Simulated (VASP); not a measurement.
A convergence study with VASP on PbF2 (fluorite): a few settings are varied, all else stays as given below, so the limit is that of these other settings. The cell's lengths are 1 % over those of the tabulated start and one atom is moved, so it is off equilibrium.

```yaml
crystal:
  lattice:
    - [0.00000, 2.99970, 2.99970]
    - [2.99970, 0.00000, 2.99970]
    - [2.99970, 2.99970, 0.00000]
  atoms:
    - { symbol: Pb, position: [0.00000, 0.00000, 0.00000] }
    - { symbol: F, position: [0.25000, 0.25000, 0.25000] }
    - { symbol: F, position: [0.73990, 0.76010, 0.76010] }
```

Computed with PBE GGA, VASP's PBE PAW potentials (set 64) (plane waves; VASP). The last row used: 900 eV cut-off, 5×5×5 Γ-centred mesh, Gaussian smearing of 0.050 eV, potentials Pb_d F_h.

Unless said otherwise, spin-orbit coupling is left out, though it shifts the bands of the heavy elements here. Gaps are read on the run's mesh, which can miss a band edge. Energies of different potentials or hybrids have different zeros.

```json
[
 {"setting": "ENCUT = 300, POTCAR Pb_d F", "E (eV/atom)": "?", "pressure (GPa)": "?", "largest force (eV/Å)": "?", "gap on the mesh (eV)": "?", "plane waves": "643"},
 {"setting": "ENCUT = 400, POTCAR Pb_d F", "E (eV/atom)": "-4.7930", "pressure (GPa)": "-6.82", "largest force (eV/Å)": "0.132", "gap on the mesh (eV)": "4.503", "plane waves": "990"},
 {"setting": "ENCUT = 520, POTCAR Pb_d F", "E (eV/atom)": "-4.7823", "pressure (GPa)": "-0.11", "largest force (eV/Å)": "0.136", "gap on the mesh (eV)": "4.484", "plane waves": "1470"},
 {"setting": "ENCUT = 700, POTCAR Pb_d F", "E (eV/atom)": "-4.7848", "pressure (GPa)": "-0.19", "largest force (eV/Å)": "0.137", "gap on the mesh (eV)": "4.487", "plane waves": "2288"},
 {"setting": "ENCUT = 900, POTCAR Pb_d F", "E (eV/atom)": "-4.7854", "pressure (GPa)": "0.11", "largest force (eV/Å)": "0.136", "gap on the mesh (eV)": "4.487", "plane waves": "3335"},
 {"setting": "ENCUT = 300, POTCAR Pb F", "E (eV/atom)": "-4.8992", "pressure (GPa)": "-50.24", "largest force (eV/Å)": "0.120", "gap on the mesh (eV)": "4.619", "plane waves": "643"},
 {"setting": "ENCUT = 400, POTCAR Pb F", "E (eV/atom)": "-4.8386", "pressure (GPa)": "-8.50", "largest force (eV/Å)": "0.125", "gap on the mesh (eV)": "4.487", "plane waves": "990"},
 {"setting": "ENCUT = 520, POTCAR Pb F", "E (eV/atom)": "-4.8282", "pressure (GPa)": "-1.79", "largest force (eV/Å)": "0.129", "gap on the mesh (eV)": "4.468", "plane waves": "1470"},
 {"setting": "ENCUT = 700, POTCAR Pb F", "E (eV/atom)": "-4.8309", "pressure (GPa)": "-1.91", "largest force (eV/Å)": "0.130", "gap on the mesh (eV)": "4.471", "plane waves": "2288"},
 {"setting": "ENCUT = 900, POTCAR Pb F", "E (eV/atom)": "-4.8314", "pressure (GPa)": "-1.63", "largest force (eV/Å)": "0.130", "gap on the mesh (eV)": "4.472", "plane waves": "3335"},
 {"setting": "ENCUT = 300, POTCAR Pb_d F_s", "E (eV/atom)": "-4.7789", "pressure (GPa)": "-2.59", "largest force (eV/Å)": "0.138", "gap on the mesh (eV)": "4.491", "plane waves": "643"},
 {"setting": "ENCUT = 400, POTCAR Pb_d F_s", "E (eV/atom)": "-4.7798", "pressure (GPa)": "-0.04", "largest force (eV/Å)": "0.138", "gap on the mesh (eV)": "4.480", "plane waves": "990"},
 {"setting": "ENCUT = 520, POTCAR Pb_d F_s", "E (eV/atom)": "?", "pressure (GPa)": "?", "largest force (eV/Å)": "0.138", "gap on the mesh (eV)": "4.484", "plane waves": "1470"},
 {"setting": "ENCUT = 700, POTCAR Pb_d F_s", "E (eV/atom)": "-4.7826", "pressure (GPa)": "0.16", "largest force (eV/Å)": "0.138", "gap on the mesh (eV)": "4.484", "plane waves": "2288"},
 {"setting": "ENCUT = 900, POTCAR Pb_d F_s", "E (eV/atom)": "-4.7827", "pressure (GPa)": "0.17", "largest force (eV/Å)": "0.138", "gap on the mesh (eV)": "4.484", "plane waves": "3335"},
 {"setting": "ENCUT = 300, POTCAR Pb_d F_h", "E (eV/atom)": "-1.9156", "pressure (GPa)": "-302.37", "largest force (eV/Å)": "0.149", "gap on the mesh (eV)": "3.718", "plane waves": "643"},
 {"setting": "ENCUT = 400, POTCAR Pb_d F_h", "E (eV/atom)": "-3.4637", "pressure (GPa)": "-187.74", "largest force (eV/Å)": "0.046", "gap on the mesh (eV)": "4.160", "plane waves": "990"},
 {"setting": "ENCUT = 520, POTCAR Pb_d F_h", "E (eV/atom)": "-4.5178", "pressure (GPa)": "-78.03", "largest force (eV/Å)": "0.181", "gap on the mesh (eV)": "4.414", "plane waves": "1470"},
 {"setting": "ENCUT = 700, POTCAR Pb_d F_h", "E (eV/atom)": "-4.7722", "pressure (GPa)": "-13.18", "largest force (eV/Å)": "0.148", "gap on the mesh (eV)": "4.482", "plane waves": "2288"},
 {"setting": "ENCUT = 900, POTCAR Pb_d F_h", "E (eV/atom)": "-4.7864", "pressure (GPa)": "-0.50", "largest force (eV/Å)": "0.137", "gap on the mesh (eV)": "4.487", "plane waves": "3335"}
]
```

Task: Some entries are withheld; supply them.

Result: 
- ENCUT = 520, POTCAR Pb_d F_s, E (eV/atom): -4.7821
- ENCUT = 520, POTCAR Pb_d F_s, pressure (GPa): -0.08
- ENCUT = 300, POTCAR Pb_d F, E (eV/atom): -4.8555
- ENCUT = 300, POTCAR Pb_d F, pressure (GPa): -48.85
- ENCUT = 300, POTCAR Pb_d F, largest force (eV/Å): 0.134
- ENCUT = 300, POTCAR Pb_d F, gap on the mesh (eV): 4.635

Left out are rungs that failed or repeat a setting and relaxations that didn't move; long series are thinned to 24 rows.

The compound is PbF2 in the fluorite structure, the β form. The cell was not relaxed at this level, it is distorted from the ideal structure.
